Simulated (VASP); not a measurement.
Consider the following.

```xyz
2
Lattice="0.0000 2.4929 2.5700 2.4929 0.0000 2.5700 2.4929 2.4929 0.0000" Properties=species:S:1:pos:R:3 pbc="T T T"
Li     0.0000     0.0000     0.0000
Cl     2.4929     2.4929     2.5700
```

These are PBE GGA, VASP's PBE PAW potentials (set 64) (plane waves; VASP) values and carry that method's errors. Run with 600 eV cut-off, 8×8×8 Γ-centred mesh, Gaussian smearing of 0.050 eV, potentials Li_sv Cl.

Question: What does the run give for the energy per atom (σ→0), pressure, band gap (on the k-mesh) with the smallest direct gap where there is one?

Answer: 
* **band gap (on the k-mesh)**: 6.62 eV
* **smallest direct gap (on the k-mesh)**: 6.62 eV
* **energy per atom (σ→0)**: -3.684 eV/atom
* **pressure**: 2.41 GPa

The absolute energy has meaning only against runs of the same code, potentials and settings.

The compound is LiCl in the rock salt structure. This cell was strained or had an atom moved on purpose.
